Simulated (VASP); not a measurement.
VASP runs on SbAs (a trial cell in the rocksalt structure, space group Fm-3m) share one base input (PBE GGA, plane waves, VASP's PBE PAW potentials (set 64)) and change the settings named in each case.

INCAR:
```
SYSTEM = SbAs
PREC = Accurate; ENCUT = 400; LREAL = .False.
LASPH = .True.
EDIFF = 1E-6; NELM = 100; ALGO = Normal
LMAXMIX = 4
ISMEAR = 0; SIGMA = 0.05
GGA = PE
ISIF = 2
LWAVE = .False.; LCHARG = .False.
```

### POSCAR
```
SbAs
3.9763270
  0.0000000000   0.7071068350   0.7071068350
  0.7071068350   0.0000000000   0.7071068350
  0.7071068350   0.7071068350   0.0000000000
As Sb
1 1
direct
  0.0000000000   0.0000000000   0.0000000000
  0.5000000000   0.5000000000   0.5000000000
```

**KPOINTS**
```
Automatic mesh
0
Gamma
7 7 7
0 0 0
```

POTCAR, in this order: As Sb (PBE.64 set). Program: vasp_std.

```csv
change,E(σ→0) (eV/atom),pressure (GPa),−TS (eV)
base run,-4.2844,9.91,-0.0008
"ISMEAR = 2, SIGMA = 0.3",-4.2837,10.07,-0.0044
"ISMEAR = 2, SIGMA = 0.1",-4.2843,9.86,0.0006
"ISMEAR = 1, SIGMA = 0.5",-4.2859,10.20,-0.0007
SIGMA = 0.2,-4.2841,10.14,-0.0179
"ISMEAR = 1, SIGMA = 0.3",-4.2840,10.13,-0.0055
"ISMEAR = -1, SIGMA = 0.01",-4.2843,9.90,-0.0004
"ISMEAR = -5, SIGMA removed",-4.2809,11.24,0.0000
"ISMEAR = -4, SIGMA removed",-4.2739,11.33,0.0000
```
 Unless said otherwise, spin-orbit coupling is left out, though it shifts the bands of the heavy elements here.

Left out are runs that ran out of time, are held back, or changed the cell or the kind of run, fixed moments of cells without a moment, rows past the twelfth, gaps on odd meshes, pressures of charged cells and columns that move by less than the noise.

The structure was generated: SbAs was put into the rocksalt type (Fm-3m), which need not be its known phase. The cell was not relaxed at this level. It is a metal here, for which the tetrahedron method (ISMEAR = -5 and -4) gives inaccurate stresses, so the pressures of those two rows are not reliable. All rows use the one 7 7 7 mesh, and the differences between smearing schemes depend on it.
